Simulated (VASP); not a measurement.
A run of VASP 6.6.1:

File INCAR:

```
SYSTEM = AlBiH2
  PREC = Accurate
  ENCUT = 520
  EDIFF = 1E-6
  ISMEAR = 0
  SIGMA = 0.1
  LREAL = .FALSE.
  LASPH = .TRUE.
  NELM = 80
  ALGO = Fast
  ISIF = 2
  LWAVE = .FALSE.
  LCHARG = .TRUE.
  LDIPOL = .TRUE.
  IDIPOL = 3
  DIPOL = 0.5 0.5 0.498
  GGA = PE
  IVDW = 12
  LELF = .TRUE.
  LVHAR = .TRUE.
  LVACPOTAV = .TRUE.
  NBANDS = 18
```

Contents of KPOINTS:

```
regular mesh
0
G
  6 6 1
  0 0 0
```

File POSCAR:

```
AlBiH2
1.0
    4.3927700000      0.0000000000      0.0000000000
   -2.1963850000      3.8042504130      0.0000000000
    0.0000000000      0.0000000000     32.0000000000
Al Bi H
1 1 2
Direct
    0.3333333333      0.6666666667      0.5140104167
    0.6666666667      0.3333333333      0.4859895833
    0.3333333333      0.6666666667      0.5615104167
    0.6666666667      0.3333333333      0.4300520833
```

Potentials or basis: VASP PAW PBE potentials, release 64 (Al, Bi_d, H).

Launch:

```sh
$ cat potpaw_PBE.64/Al/POTCAR potpaw_PBE.64/Bi_d/POTCAR potpaw_PBE.64/H/POTCAR > POTCAR
$ mpirun -np 1 vasp_std > vasp.out
```

Hardware: 1 thread of Intel(R) Xeon(R) Platinum 8488C (Sapphire Rapids) (shared host).

Problem. How long does it take, and how much memory?

Solution. It took 2.9 min on 1 thread of Intel(R) Xeon(R) Platinum 8488C (Sapphire Rapids), on a shared host, peak memory 0.69 GiB. Counts: scf iterations 23, k points 7.
